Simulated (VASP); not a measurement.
**From VASP inputs to the unnamed code: Ga2BiP (distorted ordered alloy on zincblende lattice)**

INCAR

```
NBANDS = 31
LREAL = .FALSE.
SIGMA = 0.02
NSW = 0
EDIFF = 1E-7
ISIF = 2
GGA = CA
ENCUT = 520
LWAVE = .FALSE.
NELM = 120
LASPH = .TRUE.
IBRION = -1
PREC = Accurate
LCHARG = .FALSE.
ISMEAR = -1
```

KPOINTS

```
KPOINTS created by Atomic Simulation Environment
0
Gamma
6 6 6
0 0 0
```

POSCAR

```
P  Bi Ga
 1.0000000000000000
     2.1008000000000000    1.1368000000000000    6.9934000000000003
    -1.9483999999999999    1.1366000000000001    6.9471999999999996
     0.0760000000000000   -2.2885000000000000    6.9729999999999999
 P   Bi  Ga
   1   1   2
Cartesian
  0.1790414000000001  2.1408312999999999 14.1194489399999998
  0.1634051599999999  0.0946642600000001 10.4203380400000007
  0.2011756400000000  0.1332148899999999 13.3224858600000005
 -0.0101120000000000 -0.0075992500000000  2.2994016199999998
```

VASP ran with the recommended LDA PAW datasets (46 valence electrons in the cell).

**Question.** Translate these files to an unnamed-code input.

**Answer.** 

```yaml
crystal:
  lattice:
    - [2.1008, 1.1368, 6.9934]
    - [-1.9484, 1.1366, 6.9472]
    - [0.076, -2.2885, 6.973]
  atoms:
    - { symbol: P, position: [0.9953, 0.9831, 0.0472] }
    - { symbol: Bi, position: [0.5254, 0.5009, 0.4684] }
    - { symbol: Ga, position: [0.6716, 0.6441, 0.5953] }
    - { symbol: Ga, position: [0.1004, 0.1178, 0.1117] }
kpoints:
  mp_grid: { grid: [6, 6, 6] }
hamiltonian:
  xc: lda
scf:
  occupations: { method: fermi_dirac, width: 0.02 }
  n_extra_bands: 5
output:
  forces: true
  stress: true
  eigenvalues: true
```

Other inputs would serve too.

```tsv
	VASP	unnamed code
gap between bands v and c on the k mesh	-0.94 eV (bands overlap: a metal)	-0.95 eV (bands overlap: a metal)
least direct gap on the k mesh	0.22 eV	0.22 eV
pressure	5.9 GPa	5.8 GPa
largest force	3.53 eV/Å	3.53 eV/Å
```

The two codes use different PAW datasets and cutoffs. VASP's cell holds 46 valence electrons and the unnamed code's 46. LDA means the Perdew–Zunger form with relativistic exchange in VASP and the Perdew–Wang form in the unnamed code. The unnamed code's stress includes a Pulay correction; VASP's doesn't.

Run time: the LDA single point behind this (4 atoms in its input) needed 17 min of wall time on one MPI rank of Intel Xeon Platinum 8488C. Command: `mpirun -np 1 vasp_std`. The host was shared with other jobs, which can slow a run.
